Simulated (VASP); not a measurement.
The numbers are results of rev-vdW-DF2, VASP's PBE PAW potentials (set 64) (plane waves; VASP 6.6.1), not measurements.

VASP ran on this input.

### INCAR
```
LASPH = .TRUE.   # aspherical one-centre terms
ALGO = Normal   # blocked Davidson
ISIF = 2
LREAL = .FALSE.   # projection in real space or not
NELM = 100
LUSE_VDW = .TRUE.
LMAXMIX = 6   # l cut-off of mixed one-centre charges
LCHARG = .FALSE.
AGGAC = 0.0
SIGMA = 0.1
PARAM1 = 0.1234568
ISMEAR = 1
ENCUT = 520
GGA = MK
PARAM2 = 0.7114
LWAVE = .FALSE.
ZAB_VDW = -1.8867
SYSTEM = HgS
PREC = Accurate
EDIFF = 1E-7   # SCF stop (eV)
```

### KPOINTS
```
Automatic mesh
0
Gamma
11 11 11
0 0 0
```

POSCAR:
```
HgS
5.8952560
  0.0000000000   0.4999999946   0.4999999946
  0.4999999946   0.0000000000   0.4999999946
  0.4999999946   0.4999999946   0.0000000000
Hg S
1 1
direct
  0.0000000000   0.0000000000   0.0000000000
  0.2500000000   0.2500000000   0.2500000000
```

POTCAR, in this order: Hg S (PBE.64 set). Program: vasp_std.

The run wrote:

**OSZICAR**
```
       N       E                     dE             d eps       ncg     rms          rms(c)
DAV:   1     0.120557764148E+03    0.12056E+03   -0.89126E+03  1480   0.126E+03
DAV:   2     0.389948991391E+01   -0.11666E+03   -0.10997E+03  1651   0.286E+02
DAV:   3    -0.121918456037E+01   -0.51187E+01   -0.50890E+01  1781   0.618E+01
DAV:   4    -0.126084980222E+01   -0.41665E-01   -0.41647E-01  1631   0.580E+00
DAV:   5    -0.126145286755E+01   -0.60307E-03   -0.60306E-03  1761   0.694E-01    0.102E+01
DAV:   6    -0.832101004560E+00    0.42935E+00   -0.92955E-01  2189   0.151E+01    0.776E+00
DAV:   7    -0.826311784305E+00    0.57892E-02   -0.17441E-01  1501   0.350E+00    0.362E+00
DAV:   8    -0.823861703690E+00    0.24501E-02   -0.20238E-02  1586   0.212E+00    0.293E-01
DAV:   9    -0.823422688048E+00    0.43902E-03   -0.29763E-03  1666   0.937E-01    0.101E-01
DAV:  10    -0.823425288796E+00   -0.26007E-05   -0.23180E-04  1571   0.194E-01    0.613E-02
DAV:  11    -0.823427851107E+00   -0.25623E-05   -0.19752E-05  1641   0.383E-02    0.604E-02
DAV:  12    -0.823431827299E+00   -0.39762E-05   -0.79425E-06  1531   0.187E-02    0.270E-02
DAV:  13    -0.823434405120E+00   -0.25778E-05   -0.47141E-06  1481   0.246E-02    0.163E-02
DAV:  14    -0.823434314521E+00    0.90598E-07   -0.35856E-07  1771   0.497E-03
   1 F= -.82343431E+00 E0= -.82347994E+00  d E =0.136890E-03
```

File OUTCAR:
```
------------------------ aborting loop because EDIFF is reached ----------------------------------------
  FORCE on cell =-STRESS in cart. coord.  units (eV):
  Direction    XX          YY          ZZ          XY          YZ          ZX
  --------------------------------------------------------------------------------------
  Total        0.5640224      0.5640224      0.5640224     -0.0000000     -0.0000000      0.0000000
  in kB       17.6424511     17.6424511     17.6424511     -0.0000000     -0.0000000      0.0000000
  external PRESSURE =      17.6424511 kB  Pullay stress =       0.0000000 kB
  volume of cell :       51.22
      direct lattice vectors                 reciprocal lattice vectors
     0.000000000  2.947627968  2.947627968    -0.169627920  0.169627920  0.169627920
     2.947627968  0.000000000  2.947627968     0.169627920 -0.169627920  0.169627920
     2.947627968  2.947627968  0.000000000     0.169627920  0.169627920 -0.169627920
  FREE ENERGIE OF THE ION-ELECTRON SYSTEM (eV)
  ---------------------------------------------------
  free  energy   TOTEN  =        -0.8234343145 eV

  energy  without entropy=       -0.8235712046  energy(sigma->0) =       -0.82347994
```
(Selected blocks of OUTCAR.)

The compound is HgS in the zinc blende structure, metacinnabar; cinnabar is the stable form. This cell is one point of a volume scan, at 0.97 of the reference volume.
